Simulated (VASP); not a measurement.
A cell of EuO (rock salt) near the equilibrium of the calculation below, which is clearly smaller than the measured cell:

```xyz
2
Lattice="0.0000 2.4889 2.4889 2.4889 0.0000 2.4889 2.4889 2.4889 0.0000" Properties=species:S:1:pos:R:3 pbc="T T T"
Eu     0.0000     0.0000     0.0000
O      2.4889     2.4889     2.4889
```

All values below come from PBE GGA, VASP's PBE PAW potentials (set 64) (plane waves; VASP 6.6.1).

The 4f electrons are frozen in the core of the lanthanide potential, so 4f levels, which can set the real gap, and their magnetism are missing.

```csv
run,ΔE (meV/atom),σxx,σyy,σzz,"largest shear component, with its sign (GPa)",gap (eV)
as it is,0.0,-0.10,-0.10,-0.10,0.00,2.72
after one change,0.1,0.04,-0.06,0.04,-0.15,2.72
```
Stress is in GPa, positive when the cell is compressed; gaps are those on the k-mesh, and 0.00 means metallic.

Which change was made?
A. shear strain γ_xy = +4.0 %
B. isotropic strain of -1.5 %
C. shear strain γ_xz = +0.5 %
D. shear strain γ_yz = +2.0 %

C, shear strain γ_xz = +0.5 %

The shear stress has the sign of the elastic response, but its size is uncertain, since numerical shifts about as large show up in the diagonal stresses: no elastic constant should be read from it. The small rise in energy also fits the smallest strain. The shifts in σxx, σyy and σzz are mostly numerical, as the plane-wave set changes with the cell: in a cubic crystal, so small a shear alters the diagonal stresses only to second order.

The compound is EuO in the rock salt structure.
